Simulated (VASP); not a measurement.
Write the native input for VASP 6.6.1 that does the following.

* Task: single point
* Functional: PBE
* Potentials or basis: VASP PAW PBE potentials, release 64 (Si, B, Te)
* Cutoff: 520 eV
* k mesh: 6 × 6 × 6
* Occupations: gaussian, width 0.1 eV
* Spin: no spin polarisation
* Dipole correction: no
* Further INCAR settings: ALGO = Normal; EDIFF = 1e-07; NBANDS = 18

The structure of Si2B2Te lies in POSCAR:

```
Si2B2Te
1.0
   -1.9593664945      1.9593664945      4.5921705008
    1.9593664945     -1.9593664945      4.5921705008
    1.9593664945      1.9593664945     -4.5921705008
Si B Te
2 2 1
Direct
    0.3621445372      0.3621445372      0.0000000000
    0.6378554628      0.6378554628      0.0000000000
    0.7500000000      0.2500000000      0.5000000000
    0.2500000000      0.7500000000      0.5000000000
    0.0000000000      0.0000000000      0.0000000000
```

The cell was built by a generator and needn't be a form met in nature.

The cell isn't the ideal one: species swapped into the ErSi2Pd2 type (I4/mmm, No. 139).

These files were run (other wordings do the same):

INCAR

```
PREC     = Accurate       # precision mode
ENCUT    = 520            # plane-wave cutoff, eV
EDIFF    = 1E-7           # SCF threshold, eV
ISMEAR   = 0              # smearing method
SIGMA    = 0.1            # smearing width, eV
LREAL    = F              # projectors in reciprocal space
LASPH    = T              # aspherical terms in the spheres
NELM     = 100            # most SCF steps
ALGO     = Normal         # electronic algorithm
ISIF     = 2              # what is computed and relaxed
LWAVE    = F              # write WAVECAR
LCHARG   = F              # write CHGCAR
GGA      = PE             # functional
NBANDS   = 18             # bands
```

KPOINTS

```
Automatic mesh
0
Gamma
  6 6 6
```

Potentials or basis: VASP PAW PBE potentials, release 64 (Si, B, Te).

Launch:

```console
$ cat potpaw_PBE.64/Si/POTCAR potpaw_PBE.64/B/POTCAR potpaw_PBE.64/Te/POTCAR > POTCAR
$ mpirun -np 1 vasp_std > vasp.out
```

It gave:

```yaml
Pressure: 0.0 GPa
Largest_force: 0.024 eV/Å
Band_gap_on_the_k_mesh: none (metal or under the smearing width)
```

Caveat: the k mesh is coarse (spacing up to 0.38 Å⁻¹), so the values aren't converged.

Wall time 19 s on 1 thread of Intel(R) Xeon(R) 6975P-C (Granite Rapids), on a shared host, peak memory 0.25 GiB.
